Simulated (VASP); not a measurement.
AlInSb$_{2}$ (space group P-4m2, an ordered model cell of the Al-In-Sb alloy): the formation energy from VASP (plane waves, PAW) at several levels of theory. The references are the elements' solids at the same level; no temperature or zero-point terms are added.    Spin-orbit coupling is left out; for In and Sb its effect largely cancels between the compound and the elements.

```csv
level,formation energy (eV/atom)
PBEsol,-0.082
r2SCAN,-0.240
```

The cell of the PBEsol run:

```
CELL_PARAMETERS angstrom
      4.49234     0.00000     0.00000
      0.00000     4.49234     0.00000
      0.00000     0.00000     6.29720
ATOMIC_POSITIONS crystal
  Al 0.00000 0.00000 0.00000
  In 0.50000 0.50000 0.50000
  Sb 0.00000 0.50000 0.23338
  Sb 0.50000 0.00000 0.76662
```

Only levels that ran to the end are used. Left out are those held back, those with too coarse a band path, GW runs whose mesh misses a band edge, hybrids' fits of cells that aren't cubic and levels without matching references; a question may draw on a part of the rest.
